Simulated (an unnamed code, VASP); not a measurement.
# One calculation of Ta2C, two programs

INCAR

```
SYSTEM = Ta2C
PREC     = Accurate       ! precision mode
ENCUT    = 520            ! plane-wave cutoff, eV
EDIFF    = 1E-7           ! SCF threshold, eV
ISMEAR   = -1             ! smearing method
SIGMA    = 0.05           ! smearing width, eV
LREAL    = .False.        ! projectors in reciprocal space
LASPH    = .True.         ! aspherical terms in the spheres
NELM     = 60             ! most SCF steps
ALGO     = Normal         ! electronic algorithm
ISIF     = 2              ! what is computed and relaxed
LWAVE    = .False.        ! write WAVECAR
LCHARG   = .False.        ! write CHGCAR
GGA      = PS             ! functional
NBANDS   = 20             ! bands
```

Contents of KPOINTS:

```
Automatic mesh
0
Gamma
  10 10 6
  0 0 0
```

POSCAR

```
Ta2C
1.0
    3.1467717923      0.0000000000      0.0000000000
   -1.5733858962      2.7251843121      0.0000000000
    0.0000000000      0.0000000000      5.0114916751
Ta C
2 1
Direct
    0.6666666667      0.3333333333      0.7479900000
    0.3333333333      0.6666666667      0.2520100000
    0.0000000000      0.0000000000      0.0000000000
```

File input.yaml:

```yaml
crystal:
  lattice:
    - [3.1467717923, 0.0, 0.0]
    - [-1.5733858962, 2.7251843121, 0.0]
    - [0.0, 0.0, 5.0114916751]
  atoms:
    - { symbol: Ta, position: [0.6666666667, 0.3333333333, 0.74799] }
    - { symbol: Ta, position: [0.3333333333, 0.6666666667, 0.25201] }
    - { symbol: C, position: [0.0, 0.0, 0.0] }
hamiltonian:
  xc: pbesol
  pseudopotentials: { kind: paw }
kpoints:
  mp_grid: { grid: [10, 10, 6] }
scf:
  occupations: { method: fermi_dirac, width: 0.05 }
output:
  forces: true
  stress: true
  eigenvalues: true
```

Change from the starting cell: volume scaled by 1.04.

Alike in both runs: task single point; functional PBEsol; k mesh 10 × 10 × 6; occupations fermi-dirac, width 0.05 eV; no spin polarisation.

|  | VASP | unnamed code |
| --- | --- | --- |
| version | VASP 6.6.1 | unnamed code |
| potentials or method | VASP PAW PBE potentials, release 64 (Ta_pv, C) | unnamed-code PAW |
| plane-wave cutoff (eV) | 520 | 420 |
| valence electrons in the cell | 26 | 30 |

The unnamed code gave:

| Quantity | Value |
| --- | --- |
| gap on the k mesh at the Fermi level (eV) | none |
| pressure (GPa) | -13.1 |
| largest component of the traceless stress (GPa) | 0.76 |
| rms of the force components (eV/Å) | 0.152 |

**Question.** Estimate VASP's values.

**Answer.** gap on the k mesh at the Fermi level (eV): none; pressure (GPa): -12.7; largest component of the traceless stress (GPa): 0.78; rms of the force components (eV/Å): 0.134.

Atom by atom the forces differ by 0.018 eV/Å (rms over components). A gap of «none» marks a metal or a gap that the smearing closes. The two sets of potentials don't hold the same shells in valence.

Caveats: the PAW data sets were made with another functional, which shifts forces and pressure a little (VASP); the PAW data sets come from PBE, with cores solved anew for the run's functional, which leaves a small shift of forces and pressure (unnamed code). Spin-orbit coupling is left out, which matters for the levels of Ta.

Run times:

- unnamed code: 4.2 s of wall time on 1 thread of an Intel Xeon at 2.3 GHz, started by `dft run input.yaml --threads 1 --pin off --max-ram 3584MiB --backend cpu --events-out ev --progress --plain --runs-dir out`.

Each time is that of a single run on a shared host, so it is rough. A time includes anything else that the run computed. The unnamed code was a development build.
